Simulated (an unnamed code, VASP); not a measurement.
# Ga14Ge17O55 (amorphous 29Ga2O3-71GeO2 (mol %)) in two plane-wave programs, part 3 of 3

Aim: how closely do two programs agree when they are given the same cell, functional and k mesh? Of the first pair: The structure shown is the start of the unnamed-code relaxation below; VASP solves that cell, so the two are compared at the walk's first step.

VASP 6.6.1 and the unnamed code.

So far. Step 3 (VASP: single point, PBE, start cell, pair 1): The run ends at a pressure of 0.12 GPa, with forces up to 0.54 eV/Å. Step 6 (VASP: single point, PBE, relaxed atoms in a fixed cell …): The run ends at a pressure of -0.15 GPa, with forces up to 0.082 eV/Å.

### 8. The unnamed code: relaxation, PBE

Level of this step: the unnamed code beside VASP: Kohn-Sham DFT, plane waves, PBE (unnamed code).

The two programs are compared at the cell with which this relaxation starts, whose forces are those of its first step. The cell compared in this pair holds 984.77 Å³, against 1094.08 Å³ for the pair before.

The structure compared here is the start of the unnamed-code relaxation; VASP solves that cell, so the two are compared at the walk's first step.

input.yaml reads:

```yaml
crystal:
  lattice:
    - [10.07372, 0.0469, -0.02448]
    - [0.0469, 9.93248, 0.15568]
    - [-0.02448, 0.15568, 9.84481]
  atoms:
    - { symbol: Ga, position: [0.23096, 0.45353, 0.78939] }
    - { symbol: Ga, position: [0.56174, 0.98442, 0.91079] }
    - { symbol: Ga, position: [0.28392, 0.56841, 0.45395] }
    - { symbol: Ga, position: [0.18912, 0.47464, 0.13784] }
    - { symbol: Ga, position: [0.89664, 0.39794, 0.23787] }
    - { symbol: Ga, position: [0.6392, 0.76246, 0.10247] }
    - { symbol: Ga, position: [0.96741, 0.6251, 0.43814] }
    - { symbol: Ga, position: [0.41774, 0.71945, 0.89643] }
    - { symbol: Ga, position: [0.96037, 0.35663, 0.59881] }
    - { symbol: Ga, position: [0.63824, 0.48501, 0.89102] }
    - { symbol: Ga, position: [0.57855, 0.67042, 0.41511] }
    - { symbol: Ga, position: [0.45736, 0.53939, 0.14481] }
    - { symbol: Ga, position: [0.77674, 0.62547, 0.67257] }
    - { symbol: Ga, position: [0.45806, 0.22264, 0.7526] }
    - { symbol: Ge, position: [0.77675, 0.87386, 0.44068] }
    - { symbol: Ge, position: [0.14196, 0.04537, 0.97947] }
    - { symbol: Ge, position: [0.66061, 0.24106, 0.14251] }
    - { symbol: Ge, position: [0.39382, 0.16549, 0.45016] }
    - { symbol: Ge, position: [0.36819, 0.24071, 0.02109] }
    - { symbol: Ge, position: [0.92115, 0.66831, 0.11291] }
    - { symbol: Ge, position: [0.86856, 0.16108, 0.99005] }
    - { symbol: Ge, position: [0.21478, 0.77819, 0.1391] }
    - { symbol: Ge, position: [0.10242, 0.24067, 0.36233] }
    - { symbol: Ge, position: [0.54661, 0.01181, 0.25264] }
    - { symbol: Ge, position: [0.8492, 0.85414, 0.85435] }
    - { symbol: Ge, position: [0.09646, 0.92554, 0.39552] }
    - { symbol: Ge, position: [0.66927, 0.3407, 0.47125] }
    - { symbol: Ge, position: [0.75518, 0.09594, 0.66795] }
    - { symbol: Ge, position: [0.17845, 0.08401, 0.64785] }
    - { symbol: Ge, position: [0.96552, 0.44784, 0.89565] }
    - { symbol: Ge, position: [0.47345, 0.53166, 0.65488] }
    - { symbol: O, position: [0.90077, 0.57472, 0.28211] }
    - { symbol: O, position: [0.80278, 0.77841, 0.16633] }
    - { symbol: O, position: [0.16298, 0.94154, 0.55402] }
    - { symbol: O, position: [0.05442, 0.44144, 0.73083] }
    - { symbol: O, position: [0.41512, 0.02109, 0.36662] }
    - { symbol: O, position: [0.79894, 0.01932, 0.52181] }
    - { symbol: O, position: [0.95465, 0.75474, 0.95188] }
    - { symbol: O, position: [0.52967, 0.91467, 0.1101] }
    - { symbol: O, position: [0.939, 0.27504, 0.88015] }
    - { symbol: O, position: [0.70013, 0.13326, 0.99267] }
    - { symbol: O, position: [0.54367, 0.38415, 0.75737] }
    - { symbol: O, position: [0.9804, 0.03634, 0.03377] }
    - { symbol: O, position: [0.54041, 0.23132, 0.50013] }
    - { symbol: O, position: [0.85896, 0.03318, 0.79927] }
    - { symbol: O, position: [0.27222, 0.26407, 0.37863] }
    - { symbol: O, position: [0.43986, 0.87983, 0.83628] }
    - { symbol: O, position: [0.13033, 0.6418, 0.48722] }
    - { symbol: O, position: [0.30558, 0.29483, 0.84171] }
    - { symbol: O, position: [0.55898, 0.62812, 0.99148] }
    - { symbol: O, position: [0.34082, 0.68579, 0.07074] }
    - { symbol: O, position: [0.13801, 0.04901, 0.80722] }
    - { symbol: O, position: [0.20167, 0.88774, 0.00681] }
    - { symbol: O, position: [0.96723, 0.33735, 0.41301] }
    - { symbol: O, position: [0.87483, 0.52056, 0.55921] }
    - { symbol: O, position: [0.69613, 0.85661, 0.92921] }
    - { symbol: O, position: [0.57054, 0.63979, 0.24024] }
    - { symbol: O, position: [0.60494, 0.61998, 0.73509] }
    - { symbol: O, position: [0.12924, 0.48325, 0.95326] }
    - { symbol: O, position: [0.30891, 0.53243, 0.2773] }
    - { symbol: O, position: [0.35098, 0.40917, 0.0712] }
    - { symbol: O, position: [0.22536, 0.15824, 0.07157] }
    - { symbol: O, position: [0.09495, 0.65573, 0.15441] }
    - { symbol: O, position: [0.32597, 0.44597, 0.59802] }
    - { symbol: O, position: [0.8974, 0.5027, 0.05705] }
    - { symbol: O, position: [0.8434, 0.25571, 0.13675] }
    - { symbol: O, position: [0.05778, 0.07942, 0.32166] }
    - { symbol: O, position: [0.48284, 0.19213, 0.162] }
    - { symbol: O, position: [0.85355, 0.78494, 0.70053] }
    - { symbol: O, position: [0.71413, 0.36323, 0.3072] }
    - { symbol: O, position: [0.59591, 0.48996, 0.51026] }
    - { symbol: O, position: [0.59995, 0.08577, 0.72955] }
    - { symbol: O, position: [0.62635, 0.87481, 0.35454] }
    - { symbol: O, position: [0.61368, 0.39243, 0.05444] }
    - { symbol: O, position: [0.08464, 0.20827, 0.57193] }
    - { symbol: O, position: [0.80999, 0.50759, 0.82435] }
    - { symbol: O, position: [0.08372, 0.34524, 0.20931] }
    - { symbol: O, position: [0.68344, 0.10887, 0.26762] }
    - { symbol: O, position: [0.43009, 0.6653, 0.51725] }
    - { symbol: O, position: [0.34604, 0.13029, 0.62165] }
    - { symbol: O, position: [0.73452, 0.71409, 0.49687] }
    - { symbol: O, position: [0.94621, 0.83016, 0.4016] }
    - { symbol: O, position: [0.21316, 0.85065, 0.29488] }
    - { symbol: O, position: [0.78357, 0.26674, 0.60366] }
    - { symbol: O, position: [0.45642, 0.13368, 0.91688] }
    - { symbol: O, position: [0.35575, 0.58979, 0.79029] }
kpoints:
  mp_grid: { grid: [1, 1, 1] }
hamiltonian:
  xc: pbe
  pseudopotentials: { kind: paw, paw: { folder: soft_1 } }
scf:
  occupations: { method: fermi_dirac, width: 0.025 }
output:
  forces: true
  eigenvalues: true
  stress: true
relax:
  f_tol: 0.05
  max_steps: 70
```

Command:

```sh
$ dft run input.yaml --threads 4 --pin off --max-ram 8192MiB --backend cpu --events-out ev --progress --plain --runs-dir out
```

Numbers of over 12 decimals in the logs are rounded to 6 here.

Output:

```text
[...]
Crystal: 86 atoms, lattice volume = 984.770 Å³
Basis set: ecut = 420 eV, 19269 PW (Γ), exchange–correlation on 144×144×144 points (8 copies of the dense FFT grid, shifted against one another)
Bands: 461, of which v1, the nominal top of the filled ones, is band 375 counted from 1 (374 counted from 0)
Symmetry: 1 space group operations
[...]
k-points: 1
[...]
- { symbol: O, position: [0.800521, 0.804214, 0.176385] }
    - { symbol: O, position: [0.152031, 0.927647, 0.580262] }
    - { symbol: O, position: [0.032136, 0.461857, 0.718935] }
    - { symbol: O, position: [0.391041, 0.022172, 0.366962] }
    - { symbol: O, position: [0.827463, 0.000489702, 0.520912] }
    - { symbol: O, position: [0.971911, 0.759082, 0.962044] }
    - { symbol: O, position: [0.522309, 0.914342, 0.108125] }
[...]
- { symbol: O, position: [0.236068, 0.803087, 0.353957] }
    - { symbol: O, position: [0.785369, 0.257612, 0.619055] }
    - { symbol: O, position: [0.463257, 0.162556, 0.919569] }
    - { symbol: O, position: [0.344184, 0.601059, 0.778881] }
```

It took 3.6 min on 4 threads of AMD EPYC 9R14 (Zen 4), shared host; peak memory 1.8 GiB.

### 9. VASP: single point, PBE, start cell, pair 3

The same cell, functional, mesh and smearing now go to VASP, with its own data sets.

INCAR reads:

```
SYSTEM = Ga14Ge17O55
PREC = Accurate
ENCUT = 520
EDIFF = 1E-06
NELM = 120
ISMEAR = -1
SIGMA = 0.025
LREAL = Auto
ALGO = Normal
GGA = PE
NBANDS = 440
LORBIT = 11
LWAVE = .FALSE.
LCHARG = .FALSE.
ISIF = 2
LASPH = .TRUE.
GGA_COMPAT = .FALSE.
EFERMI = MIDGAP
NCORE = 2
```

POSCAR reads:

```
Ga14Ge17O55
1.0
   10.0737200000      0.0469000000     -0.0244800000
    0.0469000000      9.9324800000      0.1556800000
   -0.0244800000      0.1556800000      9.8448100000
Ga Ge O
14 17 55
Direct
    0.2309627031      0.4535298680      0.7893853144
    0.5617415219      0.9844230114      0.9107942620
    0.2839223571      0.5684091952      0.4539509118
    0.1891171971      0.4746418838      0.1378429183
    0.8966359773      0.3979384761      0.2378713847
    0.6392027177      0.7624550604      0.1024650226
    0.9674090859      0.6251026424      0.4381360529
    0.4177406523      0.7194528584      0.8964339454
    0.9603734169      0.3566315208      0.5988119167
    0.6382414030      0.4850100439      0.8910195104
    0.5785468711      0.6704208443      0.4151112830
    0.4573630625      0.5393925489      0.1448096627
    0.7767368985      0.6254696777      0.6725717815
    0.4580613745      0.2226383923      0.7526049764
    0.7767541549      0.8738568583      0.4406761437
    0.1419584335      0.0453721542      0.9794715800
    0.6606082748      0.2410608585      0.1425058824
    0.3938225823      0.1654922258      0.4501637865
    0.3681884159      0.2407101223      0.0210912654
    0.9211512889      0.6683144306      0.1129129555
    0.8685551916      0.1610809473      0.9900531498
    0.2147774580      0.7781915408      0.1390995756
    0.1024231518      0.2406739613      0.3623268703
    0.5466134125      0.0118131261      0.2526348430
    0.8491952468      0.8541439305      0.8543501777
    0.0964563650      0.9255394796      0.3955153290
    0.6692718821      0.3406951036      0.4712477297
    0.7551780257      0.0959373218      0.6679510560
    0.1784464087      0.0840145784      0.6478529274
    0.9655243297      0.4478420222      0.8956512101
    0.4734493603      0.5316642244      0.6548750615
    0.9007746285      0.5747240810      0.2821057916
    0.8027783399      0.7784114069      0.1663281390
    0.1629789447      0.9415379261      0.5540189298
    0.0544175690      0.4414377659      0.7308327038
    0.4151183246      0.0210879807      0.3666174482
    0.7989370245      0.0193198475      0.5218130431
    0.9546527708      0.7547398230      0.9518794171
    0.5296650318      0.9146677385      0.1100956470
    0.9390023293      0.2750410461      0.8801458217
    0.7001336822      0.1332622009      0.9926746187
    0.5436744057      0.3841531691      0.7573741072
    0.9804046796      0.0363415752      0.0337683155
    0.5404055595      0.2313213046      0.5001332710
    0.8589587432      0.0331824961      0.7992700173
    0.2722215754      0.2640717611      0.3786313085
    0.4398581779      0.8798284944      0.8362777980
    0.1303318762      0.6417971370      0.4872187016
    0.3055750377      0.2948338207      0.8417105813
    0.5589804283      0.6281241705      0.9914764703
    0.3408242459      0.6857907803      0.0707356941
    0.1380088369      0.0490067974      0.8072221890
    0.2016664721      0.8877422175      0.0068089772
    0.9672284488      0.3373518315      0.4130053114
    0.8748282935      0.5205561332      0.5592058778
    0.6961253515      0.8566131019      0.9292087527
    0.5705414540      0.6397939191      0.2402447317
    0.6049421761      0.6199750593      0.7350869410
    0.1292443575      0.4832464219      0.9532568022
    0.3089144226      0.5324291341      0.2773007968
    0.3509779006      0.4091681084      0.0712042841
    0.2253617014      0.1582372867      0.0715689255
    0.0949526400      0.6557282890      0.1544103604
    0.3259692858      0.4459725023      0.5980156782
    0.8973963923      0.5026973291      0.0570461333
    0.8433979342      0.2557121726      0.1367458702
    0.0577790002      0.0794176907      0.3216568612
    0.4828360283      0.1921306707      0.1620050487
    0.8535511482      0.7849408983      0.7005310751
    0.7141338806      0.3632307429      0.3072008739
    0.5959081701      0.4899596736      0.5102598130
    0.5999508384      0.0857677740      0.7295452598
    0.6263476127      0.8748097237      0.3545363102
    0.6136787082      0.3924340758      0.0544376903
    0.0846393601      0.2082654322      0.5719307136
    0.8099861798      0.5075949064      0.8243537546
    0.0837160572      0.3452399169      0.2093085005
    0.6834362286      0.1088734690      0.2676213251
    0.4300853767      0.6653024321      0.5172526648
    0.3460397293      0.1302889986      0.6216460918
    0.7345223557      0.7140913300      0.4968720949
    0.9462142096      0.8301552774      0.4016049828
    0.2131608683      0.8506532722      0.2948750130
    0.7835702867      0.2667382330      0.6036638587
    0.4564228115      0.1336780580      0.9168752094
    0.3557459619      0.5897905267      0.7902935732
```

KPOINTS reads:

```
Automatic mesh
0
Gamma
1 1 1
0 0 0
```

PAW data sets: Ga_d, Ge_d and O (PBE family, release 64).

Command:

```sh
$ mpirun -np 8 vasp_gam
```

Output:

```text
[... set-up lines as in an earlier step ...]
 entering main loop
       N       E                     dE             d eps       ncg     rms          rms(c)
DAV:   1     0.246848300674E+05    0.24685E+05   -0.23688E+05  1008   0.458E+03
DAV:   2     0.605452639859E+04   -0.18630E+05   -0.17262E+05   880   0.128E+03
DAV:   3     0.433113623364E+03   -0.56214E+04   -0.52948E+04  1064   0.431E+02
DAV:   4    -0.511518875783E+03   -0.94463E+03   -0.91734E+03  1032   0.191E+02
[...]
DAV:  19    -0.518218129784E+03   -0.13885E-05   -0.26466E-05  1408   0.317E-02    0.625E-03
DAV:  20    -0.518218129867E+03   -0.82990E-07   -0.10236E-05   912   0.134E-02    0.434E-03
DAV:  21    -0.518218129422E+03    0.44513E-06   -0.25676E-06   640   0.106E-02
   1 F= -.51821813E+03 E0= -.51821813E+03  d E =-.320573E-16
```

Parts of OUTCAR (step 9):

```text
  Total      130.2979373    125.6582058    126.9533375     -0.6581851     -0.1900304     -0.5311547
  in kB      211.9889375    204.4403010    206.5474227     -1.0708379     -0.3091710     -0.8641651
  external PRESSURE =     207.6588871 kB  Pullay stress =       0.0000000 kB

 POSITION                                       TOTAL-FORCE (eV/Angst)
 -----------------------------------------------------------------------------------
      2.32860      4.63840      7.83630        -0.204224      0.366545     -0.426121
      5.68270      9.94590      9.10610         0.439880      0.368745      0.234194
      2.87570      5.72970      4.55060         0.122190     -0.146052     -0.159937
[...]
9.30800      6.69880      1.19310         0.221284      0.147844      0.072649
      8.73290      1.79480      9.75070         0.162099     -0.571315     -0.284258
      2.19670      7.76110      1.48530         0.300663      0.134723      0.503054
      1.03420      2.45170      3.60200         0.186148     -0.078672      0.060385
      5.50080      0.18230      2.47560        -0.717119     -0.228976     -0.061175
      8.57370      8.65660      8.52310         0.616917      0.756088      0.280354
      1.00540      9.25900      4.03550        -0.214257     -0.579298      0.014380
      6.74650      3.48870      4.67600         0.828807     -0.284733      0.460472
      7.59560      1.09230      6.57230         0.375344      0.406487     -0.052715
      1.78570      0.94370      6.38670         0.405302     -0.222414      0.175003
[...]
-----------------------------------------------------------------------------------
    total drift:                               -0.008597      0.034327      0.017924

  FREE ENERGIE OF THE ION-ELECTRON SYSTEM (eV)
  ---------------------------------------------------
  free  energy   TOTEN  =      -518.2181294217 eV

  energy  without entropy=     -518.2181294217  energy(sigma->0) =     -518.21812942

[... 1 part as in an earlier step ...]

[... 2 further parts left out ...]
[key lines of the parts left out:]
E-fermi :   4.6499
```

The run ends at a pressure of 20.77 GPa, with forces up to 1.9 eV/Å.

### 10. Side by side

Forces on 10 of the 86 atoms, those with the largest forces and the largest differences (eV/Å; atoms numbered as in POSCAR):

```tsv
atom	unnamed code x, y, z	VASP x, y, z
Ge29	0.440, -0.163, 0.088	0.405, -0.222, 0.175
O33	0.029, 1.272, 0.914	0.085, 1.248, 0.908
O36	-0.850, -1.344, 0.054	-0.821, -1.280, 0.054
O41	-1.282, -0.641, -0.610	-1.253, -0.650, -0.626
O43	-0.508, -1.164, 0.961	-0.500, -1.110, 0.912
O47	-0.684, 0.773, -1.167	-0.704, 0.755, -1.187
O56	-0.439, -0.364, 0.206	-0.338, -0.365, 0.158
O69	0.653, 0.287, -1.355	0.658, 0.345, -1.287
O72	-1.022, -0.323, 0.077	-0.929, -0.319, 0.028
O78	1.663, -0.025, 1.056	1.623, -0.039, 1.043
```

The forces differ by 33 meV/Å r.m.s., which is 6.8 % of the r.m.s. force of 0.491 eV/Å (both taken over all components).

### 11. Results

| Quantity | Value |
| --- | --- |
| r.m.s. force difference (single point, PBE, start cell, pair 1) | 22 meV/Å |
| r.m.s. force difference (single point, PBE, relaxed atoms in a fixed cell, pair 2) | 22 meV/Å |
| r.m.s. force difference (single point, PBE, start cell, pair 3) | 6.8 % of the r.m.s. force |

In words: The r.m.s. force difference is 6.8 % of the r.m.s. force (single point, PBE, start cell, pair 3), beyond the 3 % picked in this series as the mark of a large difference. What causes the difference of the single point, PBE, start cell, pair 1 pair stays open here. What causes the difference of the single point, PBE, relaxed atoms in a fixed cell, pair 2 pair stays open here. What causes the difference of the single point, PBE, start cell, pair 3 pair stays open here. 1 further pair of this series is not shown here. How closely two codes agree says nothing of how well the functional describes the real material.

[Lines on the potential files, build, host, timing and source positions are cut from VASP's logs without a mark.]

[Logs are printed without paths, hosts, clocks, repeated set-up lines and the standing remarks that a program may print on its own settings, such as how far it seeks lower states.]

[Hosts, paths, dates, database ids (printed as entryN), source tags and the programs' standing remarks are cut or masked in the printed files.]

[VASP runs that did not converge can be left out without a line of their own.]
